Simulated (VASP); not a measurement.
Given:

```xyz
2
Lattice="3.3064 0.0000 0.0000 0.0000 3.3064 0.0000 0.0000 0.0000 3.3064" Properties=species:S:1:pos:R:3 pbc="T T T"
In     1.6532     1.6532     1.6532
Pd     0.0000     0.0000     0.0000
```

Computed with PBE GGA, VASP's PBE PAW potentials (set 64) (plane waves; VASP). Settings: 480 eV cut-off, 10×10×10 Γ-centred mesh, first-order Methfessel-Paxton smearing of 0.10 eV, potentials In_d Pd.

Each row applies one change to this cell, which was relaxed at other settings and keeps the small stress of the first row; at a fixed cut-off the stress holds a Pulay part, so it need not integrate to ΔE exactly. Stress is in GPa, positive when the cell is compressed.

```json
[
 {"change": "none", "ΔE (meV/atom)": "0.0", "σxx": "0.26", "σyy": "0.26", "σzz": "0.26", "largest shear component, with its sign (GPa)": "0.00", "largest force (eV/Å)": "0.000"},
 {"change": "atom 2 (Pd) moved by 0.075 Å along x", "ΔE (meV/atom)": "?", "σxx": "?", "σyy": "?", "σzz": "?", "largest shear component, with its sign (GPa)": "?", "largest force (eV/Å)": "?"},
 {"change": "biaxial strain of -4.0 % in the xz plane", "ΔE (meV/atom)": "48.2", "σxx": "11.87", "σyy": "11.37", "σzz": "11.87", "largest shear component, with its sign (GPa)": "0.00", "largest force (eV/Å)": "0.000"},
 {"change": "atom 2 (Pd) moved by 0.050 Å along x", "ΔE (meV/atom)": "2.2", "σxx": "0.30", "σyy": "0.39", "σzz": "0.39", "largest shear component, with its sign (GPa)": "0.00", "largest force (eV/Å)": "0.176"},
 {"change": "atom 1 (In) moved by -0.025 Å along z", "ΔE (meV/atom)": "0.5", "σxx": "0.29", "σyy": "0.29", "σzz": "0.27", "largest shear component, with its sign (GPa)": "0.00", "largest force (eV/Å)": "0.088"},
 {"change": "biaxial strain of -2.0 % in the xy plane", "ΔE (meV/atom)": "?", "σxx": "?", "σyy": "?", "σzz": "?", "largest shear component, with its sign (GPa)": "?", "largest force (eV/Å)": "?"},
 {"change": "isotropic strain of +1.5 %", "ΔE (meV/atom)": "9.9", "σxx": "-4.04", "σyy": "-4.04", "σzz": "-4.04", "largest shear component, with its sign (GPa)": "0.00", "largest force (eV/Å)": "0.000"},
 {"change": "atom 1 (In) moved by -0.050 Å along z", "ΔE (meV/atom)": "2.2", "σxx": "0.39", "σyy": "0.39", "σzz": "0.29", "largest shear component, with its sign (GPa)": "0.00", "largest force (eV/Å)": "0.176"}
]
```

Problem. Fill in the missing entries.

Solution. 
- atom 2 (Pd) moved by 0.075 Å along x, ΔE (meV/atom): 4.9
- atom 2 (Pd) moved by 0.075 Å along x, σxx: 0.33
- atom 2 (Pd) moved by 0.075 Å along x, σyy: 0.55
- atom 2 (Pd) moved by 0.075 Å along x, σzz: 0.55
- atom 2 (Pd) moved by 0.075 Å along x, largest shear component, with its sign (GPa): 0.00
- atom 2 (Pd) moved by 0.075 Å along x, largest force (eV/Å): 0.263
- biaxial strain of -2.0 % in the xy plane, ΔE (meV/atom): 11.4
- biaxial strain of -2.0 % in the xy plane, σxx: 5.24
- biaxial strain of -2.0 % in the xy plane, σyy: 5.24
- biaxial strain of -2.0 % in the xy plane, σzz: 5.20
- biaxial strain of -2.0 % in the xy plane, largest shear component, with its sign (GPa): 0.00
- biaxial strain of -2.0 % in the xy plane, largest force (eV/Å): 0.000

Failed runs are left out, and for metals the shear rows, which the mesh's noise covers.

The compound is PdIn in the CsCl type structure. The electron count is odd and the run is not spin-polarised, which forces a metal.
